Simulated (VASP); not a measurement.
Shape and ions are relaxed at each volume.

```cif
data_F4Zn2
_chemical_formula_sum 'Zn2 F4'
_space_group_name_H-M_alt 'P 1'
_space_group_IT_number 1
_cell_length_a 4.87868
_cell_length_b 4.87868
_cell_length_c 3.21578
_cell_angle_alpha 90.000
_cell_angle_beta 90.000
_cell_angle_gamma 90.000
loop_
_space_group_symop_operation_xyz
  'x, y, z'
loop_
_atom_site_label
_atom_site_type_symbol
_atom_site_fract_x
_atom_site_fract_y
_atom_site_fract_z
_atom_site_occupancy
Zn1 Zn 0.00000 0.00000 0.00000 1
Zn2 Zn 0.50000 0.50000 0.50000 1
F1 F 0.30493 0.30493 0.00000 1
F2 F 0.80493 0.19507 0.50000 1
F3 F 0.19507 0.80493 0.50000 1
F4 F 0.69507 0.69507 0.00000 1
```

Method: revPBE GGA, VASP's PBE PAW potentials (set 64) (plane waves; VASP). Run with 520 eV cut-off, 5×5×7 Γ-centred mesh, Gaussian smearing of 0.050 eV, potentials Zn F.

Question: Give the energy at these volumes per atom, relative to the lowest: 11.93, 12.31, 12.69, 13.07, 13.45 Å³.

Answer: 15.9, 4.2, 0.0, 1.7, 7.9 meV/atom. A third-order Birch-Murnaghan fit gives B0 = 78.5 GPa and B0′ = 7.2.

The compound is ZnF2 in the rutile structure. It was relaxed first, which changed the volume by +11 %.
